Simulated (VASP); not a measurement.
Here is the system:

```
CELL_PARAMETERS angstrom
     -1.40961     2.05490     4.50189
      1.40961    -2.05490     4.50189
      1.40961     2.05490    -4.50189
ATOMIC_POSITIONS crystal
  Li 0.69175 0.69175 0.00000
  Li 0.30825 0.30825 0.00000
  V  0.00000 0.00000 0.00000
  O  0.84733 0.34733 0.50000
  O  0.15267 0.65267 0.50000
  F  0.50000 0.00000 0.50000
```

The numbers are results of PBEsol GGA, VASP's PBE PAW potentials (set 64) (plane waves; VASP), not measurements. Run with 520 eV cut-off, Gaussian smearing of 0.050 eV, potentials Li_sv V_sv O F.

The run has a spin-polarised start. Other spin orders were not tried in this run.

Task: Give the spin-up energies of bands 12 to 23 at the high-symmetry points, in eV from the Fermi level.

Result: 
| band | Γ | X | F2 | Y0 | R | W | S | T |
|---|---|---|---|---|---|---|---|---|
| 12 | -7.05 | -6.39 | -7.65 | -6.72 | -7.60 | -7.64 | -6.57 | -7.66 |
| 13 | -6.37 | -6.25 | -7.02 | -6.53 | -7.09 | -6.84 | -6.54 | -6.85 |
| 14 | -6.25 | -5.21 | -5.77 | -5.27 | -5.53 | -5.61 | -5.31 | -5.60 |
| 15 | -5.47 | -5.20 | -5.57 | -4.92 | -5.35 | -5.43 | -5.30 | -5.26 |
| 16 | -3.79 | -4.84 | -4.63 | -4.64 | -5.18 | -4.91 | -4.32 | -5.07 |
| 17 | -3.34 | -4.43 | -4.50 | -3.69 | -4.44 | -4.21 | -3.58 | -4.28 |
| 18 | -3.05 | -3.49 | -4.03 | -3.37 | -4.15 | -3.90 | -3.31 | -3.83 |
| 19 | -0.86 | -1.05 | -1.23 | -0.89 | -1.26 | -0.57 | -0.84 | -0.58 |
| 20 | -0.56 | -0.56 | -0.48 | -0.17 | -0.35 | 0.03 | -0.13 | 0.02 |
| 21 | 0.09 | 0.35 | 0.55 | 0.48 | 0.58 | 0.85 | 0.48 | 0.85 |
| 22 | 0.75 | 0.52 | 1.07 | 2.44 | 1.07 | 2.65 | 2.64 | 2.65 |
| 23 | 2.87 | 3.16 | 3.09 | 3.06 | 3.21 | 2.99 | 3.02 | 3.19 |

Task: Give the spin-down energies of bands 12 to 23 at the high-symmetry points, in eV from the Fermi level.

Result: 
| band | Γ | X | F2 | Y0 | R | W | S | T |
|---|---|---|---|---|---|---|---|---|
| 12 | -6.75 | -6.32 | -7.59 | -6.44 | -7.52 | -7.51 | -6.41 | -7.52 |
| 13 | -6.29 | -5.92 | -6.78 | -6.40 | -6.84 | -6.58 | -6.28 | -6.59 |
| 14 | -5.96 | -5.13 | -5.63 | -4.98 | -5.28 | -5.51 | -5.18 | -5.51 |
| 15 | -5.20 | -4.90 | -5.12 | -4.73 | -5.05 | -5.22 | -5.03 | -5.05 |
| 16 | -3.68 | -4.41 | -4.50 | -4.52 | -4.95 | -4.79 | -4.08 | -4.95 |
| 17 | -3.30 | -4.40 | -4.37 | -3.52 | -4.34 | -3.92 | -3.51 | -3.98 |
| 18 | -3.03 | -3.47 | -3.92 | -3.35 | -4.05 | -3.79 | -3.29 | -3.73 |
| 19 | 0.60 | 0.35 | 0.64 | 0.53 | 0.61 | 1.26 | 0.60 | 1.26 |
| 20 | 1.70 | 1.45 | 1.42 | 2.24 | 1.54 | 2.04 | 2.28 | 2.02 |
| 21 | 1.90 | 1.95 | 1.64 | 2.30 | 1.68 | 2.42 | 2.34 | 2.43 |
| 22 | 1.94 | 2.00 | 2.64 | 3.31 | 2.68 | 3.66 | 3.52 | 3.67 |
| 23 | 3.72 | 3.99 | 4.00 | 3.90 | 4.11 | 3.83 | 3.86 | 4.12 |

It has no gap at this level: it comes out as a metal or semimetal.

The structure comes from a computed database's Li2VO2F entry (Immm); how it stands against other phases isn't given here. It was relaxed first, which changed the volume by -7 %.
